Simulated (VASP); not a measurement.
Level of theory: optB86b-vdW, VASP's PBE PAW potentials (set 64) (plane waves; VASP 6.6.1).

A VASP calculation is set up with these files.

**KPOINTS**
```
k-points along high-symmetry lines
8
Line-mode
Reciprocal
  0.000000   0.000000   0.000000 ! GAMMA
  0.500000   0.500000   0.000000 ! Y

  0.500000   0.500000   0.000000 ! Y
  0.500000   0.500000   0.000000 ! C_0

  0.500000  -0.500000   0.000000 ! SIGMA_0
  0.000000   0.000000   0.000000 ! GAMMA

  0.000000   0.000000   0.000000 ! GAMMA
  0.000000   0.000000   0.500000 ! Z

  0.000000   0.000000   0.500000 ! Z
  0.500000  -0.500000   0.500000 ! A_0

  0.500000   0.500000   0.500000 ! E_0
  0.500000   0.500000   0.500000 ! T

  0.500000   0.500000   0.500000 ! T
  0.500000   0.500000   0.000000 ! Y

  0.000000   0.000000   0.000000 ! GAMMA
  0.500000   0.000000   0.000000 ! S

  0.500000   0.000000   0.000000 ! S
  0.500000   0.000000   0.500000 ! R

  0.500000   0.000000   0.500000 ! R
  0.000000   0.000000   0.500000 ! Z

  0.000000   0.000000   0.500000 ! Z
  0.500000   0.500000   0.500000 ! T
```

**POSCAR**
```
MnO2
1.0
  4.3971808209   0.0000000000   0.0000000000
  0.0000000000   4.3971808209   0.0000000000
  0.0000000000   0.0000000000   2.8511319423
Mn O
2 4
Cartesian
  4.3971808209   0.0000000000   2.8511319423
  2.1985904105   2.1985904105   1.4255659711
  1.3345531374   1.3345531374   2.8511319423
  3.5331435479   0.8640372730   1.4255659711
  0.8640372730   3.5331435479   1.4255659711
  3.0626276835   3.0626276835   0.0000000000
```

**INCAR**
```
AGGAC = 0.0
ALGO = Normal
EDIFF = 1E-7
ENCUT = 520
GGA = MK
ICHARG = 11
ISMEAR = 0
ISPIN = 2
LASPH = .True.
LCHARG = .False.
LMAXMIX = 4
LORBIT = 11
LREAL = .False.
LUSE_VDW = .True.
LWAVE = .False.
MAGMOM = 2.4 -2.4 -0.0 2*0.0 -0.0
NELM = 100
PARAM1 = 0.1234
PARAM2 = 1.0
PREC = Accurate
SIGMA = 0.05
SYSTEM = MnO2
```

POTCAR, in this order: Mn_pv O (PBE.64 set). Program: vasp_std. Read from the step before: CHGCAR.

Output of the run:

File OSZICAR:
```
       N       E                     dE             d eps       ncg     rms          rms(c)
DAV:   1     0.593714720124E+03    0.59371E+03   -0.29731E+04 10728   0.207E+03
DAV:   2     0.198611222212E+02   -0.57385E+03   -0.54819E+03 11712   0.567E+02
DAV:   3    -0.329620045357E+02   -0.52823E+02   -0.50167E+02 13172   0.168E+02
DAV:   4    -0.352103940013E+02   -0.22484E+01   -0.18369E+01 12132   0.301E+01
DAV:   5    -0.352611943075E+02   -0.50800E-01   -0.50762E-01 11540   0.464E+00
DAV:   6    -0.352623436061E+02   -0.11493E-02   -0.11493E-02 11276   0.718E-01
DAV:   7    -0.352623848031E+02   -0.41197E-04   -0.41197E-04 12974   0.135E-01
DAV:   8    -0.352623861452E+02   -0.13421E-05   -0.13424E-05 11568   0.231E-02
DAV:   9    -0.352623861962E+02   -0.51044E-07   -0.51225E-07  9684   0.453E-03
   1 F= -.35262386E+02 E0= -.35261255E+02  d E =-.226200E-02  mag=     0.0000
```

**OUTCAR**
```



 magnetization (x)

# of ion       s       p       d       tot
------------------------------------------
    1        0.015   0.019   2.301   2.335
    2       -0.015  -0.019  -2.301  -2.335
    3       -0.001   0.012   0.000   0.011
    4        0.001  -0.012   0.000  -0.011
    5        0.001  -0.012   0.000  -0.011
    6       -0.001   0.012   0.000   0.011
--------------------------------------------------
tot          0.000   0.000  -0.000  -0.000
```
(Selected blocks of OUTCAR.)

**OUTCAR**
```
 val. band max:        5.2226409288   @ k =   0.5000   0.5000   0.2143

 cond. band min:       5.2836344004   @ k =   0.2857  -0.2857   0.0000



 spin component 1

 k-point     1 :       0.0000    0.0000    0.0000
  band No.  band energies     occupation
      1     -45.1043      1.00000
      2     -45.0048      1.00000
      3     -44.9375      1.00000
      4     -42.4180      1.00000
      5     -42.3869      1.00000
      6     -42.3581      1.00000
      7     -14.5945      1.00000
      8     -12.6874      1.00000
      9     -12.3785      1.00000
     10     -12.2777      1.00000
     11      -2.4882      1.00000
     12      -1.6479      1.00000
     13      -1.0962      1.00000
     14      -0.3711      1.00000
     15       0.0976      1.00000
     16       1.2680      1.00000
     17       1.3373      1.00000
     18       1.8818      1.00000
     19       3.0682      1.00000
     20       3.1532      1.00000
     21       3.6865      1.00000
     22       3.7715      1.00000
     23       4.1541      1.00000
     24       4.2090      1.00000
     25       4.8625      1.00000
     26       5.0327      1.00000
     27       5.5617      0.00000
     28       6.4700      0.00000
     29       7.1972      0.00000
     30       8.4741      0.00000

 k-point     2 :       0.0714    0.0714    0.0000
  band No.  band energies     occupation
      1     -45.1043      1.00000
      2     -45.0049      1.00000
      3     -44.9375      1.00000
      4     -42.4180      1.00000
      5     -42.3869      1.00000
      6     -42.3581      1.00000
      7     -14.5551      1.00000
      8     -12.7265      1.00000
      9     -12.3895      1.00000
     10     -12.2908      1.00000
     11      -2.4299      1.00000
     12      -1.5821      1.00000
     13      -1.0301      1.00000
     14      -0.3742      1.00000
     15       0.1251      1.00000
     16       1.1202      1.00000
     17       1.3584      1.00000
...
```

The density is held fixed in this step, so its total energy and stress have no physical meaning.

The compound is MnO2 in the rutile structure. It was relaxed first, and the run has collinear antiferromagnetic order. At this level it is a metal: in spin component 1, 26 bands are filled at Γ but only 25 at (½, ½, 0). The lines "val. band max" and "cond. band min" therefore give the highest filled and lowest empty levels among the sampled k-points, not the edges of a gap.

The k-point labels are those of a C-centred orthorhombic cell. In this primitive tetragonal cell, Y is the point M, S is X and T is A.
